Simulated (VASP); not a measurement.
Calculation: PBE GGA, VASP's PBE PAW potentials (set 64) (plane waves; VASP).

A VASP calculation is set up with these files.

INCAR:
```
EDIFF=1E-6
NELM=100
SYSTEM=Na2S
LCHARG=.FALSE.
GGA=PE   ! PBE
SIGMA=0.05   ! width (eV)
LREAL=.FALSE.
ENCUT=400
ISIF=2
ISMEAR=0
LASPH=.TRUE.   ! aspherical one-centre terms
ALGO=Normal   ! blocked Davidson
NELECT=20.02
PREC=Accurate
LWAVE=.FALSE.
```

File POSCAR:
```
Na2S
1
    0.0000000000     3.2700000000     3.2700000000
    3.2700000000     0.0000000000     3.2700000000
    3.2700000000     3.2700000000     0.0000000000
Na S
2 1
Direct
  0.2500000000   0.2500000000   0.2500000000
  0.7500000000   0.7500000000   0.7500000000
  0.0000000000   0.0000000000   0.0000000000
```

### KPOINTS
```
Regular mesh
0
gamma
6 6 6
0 0 0
```

POTCAR, in this order: Na_pv S (PBE.64 set). Program: vasp_std.

Output of the run:

### OSZICAR
```
       N       E                     dE             d eps       ncg     rms          rms(c)
DAV:   1     0.132870079830E+03    0.13287E+03   -0.95036E+03   448   0.126E+03
DAV:   2    -0.722453502780E+00   -0.13359E+03   -0.13113E+03   484   0.335E+02
DAV:   3    -0.106160810725E+02   -0.98936E+01   -0.98567E+01   550   0.948E+01
DAV:   4    -0.107708179125E+02   -0.15474E+00   -0.15464E+00   538   0.130E+01
DAV:   5    -0.107745217838E+02   -0.37039E-02   -0.37035E-02   572   0.190E+00    0.376E+00
DAV:   6    -0.995763133150E+01    0.81689E+00   -0.18177E+00   512   0.665E+00    0.308E+00
DAV:   7    -0.990453700070E+01    0.53094E-01   -0.23574E-01   492   0.244E+00    0.195E+00
DAV:   8    -0.991181496955E+01   -0.72780E-02   -0.15807E-02   466   0.123E+00    0.499E-01
DAV:   9    -0.991219701672E+01   -0.38205E-03   -0.14401E-03   574   0.294E-01    0.256E-01
DAV:  10    -0.991363579410E+01   -0.14388E-02   -0.16526E-03   448   0.233E-01    0.608E-02
DAV:  11    -0.991369101830E+01   -0.55224E-04   -0.88015E-05   496   0.923E-02    0.429E-02
DAV:  12    -0.991369799523E+01   -0.69769E-05   -0.27303E-05   448   0.330E-02    0.229E-02
DAV:  13    -0.991369675357E+01    0.12417E-05   -0.31138E-06   586   0.947E-03    0.244E-03
DAV:  14    -0.991369685869E+01   -0.10512E-06   -0.29066E-07   326   0.266E-03
   1 F= -.99136969E+01 E0= -.99133984E+01  d E =-.596910E-03
```

**OUTCAR**
```
------------------------ aborting loop because EDIFF is reached ----------------------------------------
  FORCE on cell =-STRESS in cart. coord.  units (eV):
  Direction    XX          YY          ZZ          XY          YZ          ZX
  --------------------------------------------------------------------------------------
  Total        0.2472628      0.2472628      0.2472628     -0.0000000      0.0000000     -0.0000000
  in kB        5.6649496      5.6649496      5.6649496     -0.0000000      0.0000000     -0.0000000
  external PRESSURE =       5.6649496 kB  Pullay stress =       0.0000000 kB
  volume of cell :       69.93
      direct lattice vectors                 reciprocal lattice vectors
     0.000000000  3.270000000  3.270000000    -0.152905199  0.152905199  0.152905199
     3.270000000  0.000000000  3.270000000     0.152905199 -0.152905199  0.152905199
     3.270000000  3.270000000  0.000000000     0.152905199  0.152905199 -0.152905199
 POSITION                                       TOTAL-FORCE (eV/Angst)
 -----------------------------------------------------------------------------------
      1.63500      1.63500      1.63500         0.000000      0.000000      0.000000
      4.90500      4.90500      4.90500        -0.000000     -0.000000     -0.000000
      0.00000      0.00000      0.00000        -0.000000      0.000000     -0.000000
 -----------------------------------------------------------------------------------
    total drift:                                0.000000     -0.000000      0.000000
  FREE ENERGIE OF THE ION-ELECTRON SYSTEM (eV)
  ---------------------------------------------------
  free  energy   TOTEN  =        -9.9136968587 eV

  energy  without entropy=       -9.9130999490  energy(sigma->0) =       -9.91339840
```
(Selected blocks of OUTCAR.)

File OUTCAR:
```
 val. band max:        2.6452661168   @ k =   0.0000   0.0000   0.0000

 cond. band min:       3.4100199329   @ k =   0.1667   0.0000   0.0000


 Fermi energy:         3.3726096846

 k-point     1 :       0.0000    0.0000    0.0000
  band No.  band energies     occupation
      1     -22.0526      2.00000
      2     -22.0526      2.00000
      3     -22.0526      2.00000
      4     -21.9987      2.00000
      5     -21.9987      2.00000
      6     -21.9987      2.00000
      7      -9.9627      2.00000
      8       0.1806      2.00000
      9       0.1806      2.00000
     10       0.1806      2.00000
     11       2.6453      2.00000
     12       7.9173      0.00000
     13       7.9174      0.00000
     14       7.9174      0.00000

 k-point     2 :       0.1667    0.0000    0.0000
  band No.  band energies     occupation
      1     -22.0505      2.00000
      2     -22.0494      2.00000
      3     -22.0493      2.00000
      4     -22.0044      2.00000
      5     -22.0026      2.00000
      6     -22.0026      2.00000
      7      -9.9033      2.00000
      8      -0.4049      2.00000
      9       0.1461      2.00000
     10       0.1461      2.00000
     11       3.4100      0.29000
     12       7.5429      0.00000
     13       8.0144      0.00000
     14       8.0144      0.00000

 k-point     3 :       0.3333    0.0000    0.0000
  band No.  band energies     occupation
      1     -22.0433      2.00000
      2     -22.0399      2.00000
      3     -22.0398      2.00000
      4     -22.0174      2.00000
      5     -22.0131      2.00000
      6     -22.0131      2.00000
      7      -9.7802      2.00000
      8      -1.1674      2.00000
      9       0.0803      2.00000
     10       0.0803      2.00000
     11       4.5107      0.00000
     12       6.9130      0.00000
     13       7.5677      0.00000
     14       7.5678      0.00000

 k-point     4 :       0.5000    0.0000    0.0000
  band No.  band energies     occupation
...
```

The cell is charged, with a uniform compensating background.

The compound is Na2S in the antifluorite structure. The cell was not relaxed at this level. The run is one of a series of settings (NELECT = 20.02 against the base run), some of them coarse on purpose.
